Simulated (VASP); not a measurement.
# IrOs (Pm-3m) in VASP: notebook, part 3 of 3

VASP 6.6.1. The steps go on from the part before.

### Step 4. Relaxation of cell and atoms, r2SCAN

Contents of POSCAR:

```
IrOs
1.0
    3.0665325532      0.0000000000      0.0000000000
    0.0000000000      3.0665325532      0.0000000000
    0.0000000000      0.0000000000      3.0665325532
Os Ir
1 1
Direct
    0.5000000000      0.5000000000      0.5000000000
    0.0000000000      0.0000000000      0.0000000000
```

Contents of INCAR.step1:

```
ALGO = Normal ; EDIFF = 1E-4
ENCUT = 600 ; GGA = PE
ISMEAR = 0 ; LASPH = True
LCHARG = False ; LREAL = False
LWAVE = True ; NELM = 100
PREC = Accurate ; SIGMA = 0.1
```

Contents of INCAR.step2:

```
ALGO = Normal ; EDIFF = 1E-7
EDIFFG = -0.04 ; ENCUT = 600
IBRION = 2 ; ISIF = 3
ISMEAR = 0 ; ISTART = 1
LASPH = True ; LCHARG = False
LMIXTAU = True ; LREAL = False
LWAVE = False ; METAGGA = R2SCAN
NELM = 100 ; NSW = 90
PREC = Accurate ; SIGMA = 0.1
```

Contents of KPOINTS:

```
k-points
0
Gamma
  6 6 6
```

Potentials or basis: VASP PAW PBE potentials, release 64 (Os, Ir).

Command:

```bash
$ cat potpaw_PBE.64/Os/POTCAR potpaw_PBE.64/Ir/POTCAR > POTCAR
$ cp INCAR.step1 INCAR
$ mpirun -np 1 vasp_std > vasp.out
$ cp INCAR.step2 INCAR
$ mpirun -np 1 vasp_std > vasp.out
```

OUTCAR:

```text
EDIFF = 1E-7
   EDIFFG = -0.04
   ENCUT = 600
   IBRION = 2
   ISIF = 3
   ISMEAR = 0
   ISTART = 1
   LASPH = True
   LREAL = False
   METAGGA = R2SCAN
   NELM = 100
   NSW = 90
   PREC = Accurate

 ion  position               nearest neighbor table
   1  0.500  0.500  0.500-   2 2.66   2 2.66   2 2.66   2 2.66   2 2.66   2 2.66   2 2.66   2 2.66

   2  0.000  0.000  0.000-   1 2.66   1 2.66   1 2.66   1 2.66   1 2.66   1 2.66   1 2.66   1 2.66

  LATTYP: Found a simple cubic cell.
 ALAT       =     3.0665325532

  Lattice vectors:

 A1 = (   3.0665325532,   0.0000000000,   0.0000000000)
 A2 = (   0.0000000000,   3.0665325532,   0.0000000000)
 A3 = (   0.0000000000,   0.0000000000,   3.0665325532)

Analysis of symmetry for initial positions (statically):
=====================================================================
 Subroutine PRICEL returns:
[... 176 lines left out ...]
  in kB       67.1486775     67.1486775     67.1486775      0.0000000      0.0000000      0.0000000
  external PRESSURE =      67.1486775 kB  Pullay stress =       0.0000000 kB
[... 59 lines left out ...]
--------------------------------------- Ionic step        3  -------------------------------------------

 number of electron      16.9999999 magnetization

 Free energy of the ion-electron system (eV)
  ---------------------------------------------------
  ext. energy  EPLUGINS =         0.00000000
  ---------------------------------------------------
  free energy    TOTEN  =      -103.67855758 eV

  energy without entropy =     -103.65449912  energy(sigma->0) =     -103.66652835

 E-fermi :   9.0695     XC(G=0): -15.0649

 val. band max:        9.0672598773   @ k =   0.3333   0.1667   0.1667
 cond. band min:       9.0863283480   @ k =   0.3333   0.3333   0.1667
 fundamental gap:      0.0190684707
 Fermi energy:         9.0695185768

 k-point     1 :       0.0000    0.0000    0.0000
  band No.  band energies     occupation
      1      -2.0077      2.00000
      2       1.7214      2.00000
      3       1.7214      2.00000
      4       5.4880      2.00000
      5       5.4880      2.00000
      6       5.4880      2.00000
      7       8.7627      1.99999
      8       8.7627      1.99999
      9      11.0861      0.00000
     10      11.0861      0.00000
     11      11.0861      0.00000
     12      17.3353      0.00000
[... 312 lines left out ...]
  FREE ENERGIE OF THE ION-ELECTRON SYSTEM (eV)
  ---------------------------------------------------
  free  energy   TOTEN  =      -103.6785575782 eV

  energy  without entropy=     -103.6544991217  energy(sigma->0) =     -103.66652835

 reached required accuracy - stopping structural energy minimisation
```

OSZICAR.step1:

```text
N       E                     dE             d eps       ncg     rms          rms(c)
DAV:   1     0.150532341385E+03    0.15053E+03   -0.84343E+03   480   0.150E+03
DAV:   2    -0.956021304674E+01   -0.16009E+03   -0.14814E+03   504   0.420E+02
DAV:   3    -0.192169650252E+02   -0.96568E+01   -0.86297E+01   592   0.929E+01
DAV:   4    -0.195641792447E+02   -0.34721E+00   -0.34359E+00   520   0.190E+01
DAV:   5    -0.195703372937E+02   -0.61580E-02   -0.61565E-02   588   0.207E+00    0.230E+01
DAV:   6    -0.187321795514E+02    0.83816E+00   -0.13763E+00   612   0.126E+01    0.104E+01
DAV:   7    -0.188197047492E+02   -0.87525E-01   -0.17680E+00   672   0.232E+01    0.620E+00
DAV:   8    -0.184820413533E+02    0.33766E+00   -0.51434E-01   692   0.128E+01    0.110E+00
DAV:   9    -0.184769677726E+02    0.50736E-02   -0.60744E-02   676   0.337E+00    0.450E-01
DAV:  10    -0.184746761325E+02    0.22916E-02   -0.36434E-03   664   0.972E-01    0.234E-01
DAV:  11    -0.184745983657E+02    0.77767E-04   -0.14841E-04   264   0.148E-01
   1 F= -.18474598E+02 E0= -.18462417E+02  d E =-.243631E-01
```

Wall time 35 s (1 thread of Intel Xeon 6975P-C (Granite Rapids), shared host); peak memory 0.16 GiB.

Results:

```yaml
Free_energy: -103.6786 eV
Relaxed_volume: 14.68 Å³/atom
Relaxed_cell: a = 3.085 Å, b = 3.085 Å, c = 3.085 Å, α = 90.00°, β = 90.00°, γ = 90.00°
Space_group_after_relaxing_to_0.1_Å: Pm-3m (No. 221)
Energy_gained_by_relaxing: 5.3 meV/atom
Ionic_steps: 3
Pressure_after_relaxing: -0.2 GPa
Band_gap_on_the_k_mesh: zero (an odd number of electrons rules out a gap without spin polarisation)
```

Step by step:
```
step  energy change (eV)  largest force (eV/Å)  pressure (GPa)  volume (Å³)
   1              0.0000                0.0000            6.71        28.84
   2              0.1345                0.0000          -20.79        31.43
   3             -0.0105                0.0000           -0.18        29.37
```

Final structure:
```
CELL_PARAMETERS angstrom
3.08525 0.00000 0.00000
0.00000 3.08525 0.00000
0.00000 0.00000 3.08525
ATOMIC_POSITIONS crystal
Os 0.50000 0.50000 0.50000
Ir 0.00000 0.00000 0.00000
```

Levels at points of the mesh, in eV from the Fermi level:
```
           k point  band 6  band 7  band 8  band 9  band 10  band 11
(0.00, 0.00, 0.00)   -3.58   -0.31   -0.31    2.02     2.02     2.02
(0.50, 0.00, 0.00)   -2.97   -2.42   -2.42   -1.56    -0.76     0.55
(0.50, 0.50, 0.00)   -0.25   -0.23   -0.13   -0.13     0.76     2.76
(0.50, 0.50, 0.50)   -4.69   -0.13   -0.13    0.88     0.88     5.61
```

Caveat: the PAW data sets were made with another functional, which shifts forces and pressure a little; spin-orbit coupling is left out, which moves the levels of the heavy elements.

### Step 5. Single point, r2SCAN

This run uses another cell than the first one, of 14.61 Å³/atom.

Contents of POSCAR:

```
IrOs
1.0
    3.0798015690      0.0000000000      0.0000000000
    0.0000000000      3.0798015690      0.0000000000
    0.0000000000      0.0000000000      3.0798015690
Os Ir
1 1
Direct
    0.5000000000      0.5000000000      0.5000000000
    0.0000000000      0.0000000000      0.0000000000
```

Contents of INCAR.step1:

```
PREC     = Accurate       # precision mode
ENCUT    = 520            # plane-wave cutoff, eV
ISMEAR   = 0              # smearing method
SIGMA    = 0.1            # smearing width, eV
LREAL    = F              # projectors in reciprocal space
LASPH    = T              # aspherical terms in the spheres
NELM     = 80             # most SCF steps
NBANDS   = 16             # bands
GGA      = PE             # functional
ALGO     = Normal         # electronic algorithm
EDIFF    = 1E-4           # SCF threshold, eV
LWAVE    = T              # write WAVECAR
LCHARG   = F              # write CHGCAR
```

Contents of INCAR.step2:

```
PREC     = Accurate       # precision mode
ENCUT    = 520            # plane-wave cutoff, eV
EDIFF    = 1E-6           # SCF threshold, eV
ISMEAR   = 0              # smearing method
SIGMA    = 0.1            # smearing width, eV
LREAL    = F              # projectors in reciprocal space
LASPH    = T              # aspherical terms in the spheres
NELM     = 80             # most SCF steps
ALGO     = Normal         # electronic algorithm
ISIF     = 2              # what is computed and relaxed
LWAVE    = F              # write WAVECAR
LCHARG   = F              # write CHGCAR
METAGGA  = R2SCAN         # meta-GGA
LMIXTAU  = T            
NBANDS   = 16             # bands
ISTART   = 1
```

Contents of KPOINTS:

```
regular mesh
0
Gamma
  18 18 18
```

Command:

```bash
$ cat potpaw_PBE.64/Os/POTCAR potpaw_PBE.64/Ir/POTCAR > POTCAR
$ cp INCAR.step1 INCAR
$ mpirun -np 1 vasp_std > vasp.out
$ cp INCAR.step2 INCAR
$ mpirun -np 1 vasp_std > vasp.out
```

Run time: 94 s. Hardware: 1 thread of Intel Xeon 6975P-C (Granite Rapids), shared host; peak memory 0.24 GiB.

Results (log left out):

```
Free energy            : -103.6735 eV
Pressure               : 1.7 GPa
Band gap on the k mesh : zero (an odd number of electrons rules out a gap without spin polarisation)
```

Levels at points of the mesh, in eV from the Fermi level:
```csv
k point,band 4,band 5,band 6,band 7,band 8,band 9,band 10,band 11,band 12,band 13
"(0.00, 0.00, 0.00)",-3.59,-3.59,-3.59,-0.28,-0.28,2.07,2.07,2.07,8.32,8.32
"(0.50, 0.00, 0.00)",-4.24,-3.00,-3.00,-2.39,-2.39,-1.58,-0.71,0.56,1.55,15.71
"(0.50, 0.50, 0.00)",-5.58,-0.70,-0.23,-0.20,-0.12,-0.12,0.84,2.82,2.82,8.81
"(0.50, 0.50, 0.50)",-4.69,-4.69,-4.69,-0.13,-0.13,0.96,0.96,5.65,6.57,10.87
```

Caveat: the PAW data sets were made with another functional, which shifts forces and pressure a little; spin-orbit coupling is left out, which moves the levels of the heavy elements.

### Step 6. The runs side by side

| task | cell | k mesh | cutoff (eV) | gap on the mesh (eV) | pressure (GPa) |
| --- | --- | --- | --- | --- | --- |
| single point | a = 3.067 Å, 2 atoms | 6 × 6 × 6 | 520 | none | 6.7 |
| single point | a = 3.081 Å, 2 atoms | 6 × 6 × 6 | 520 | none | 1.4 |
| relaxation of cell and atoms | relaxed from a = 3.067 Å, 2 atoms | 6 × 6 × 6 | 600 | none | -0.2 |
| single point | a = 3.080 Å, 2 atoms | 18 × 18 × 18 | 520 | none | 1.7 |

Alike in all rows: level r2SCAN; potentials or basis VASP PAW PBE potentials, release 64 (Os, Ir); no spin polarisation; smearing gaussian 0.1 eV.

Caveats: the PAW data sets were made with another functional, which shifts forces and pressure a little; spin-orbit coupling is left out, which moves the levels of the heavy elements; the cell stands under pressure (at least some runs).

Absolute energies hang on the potentials; compare differences alone.
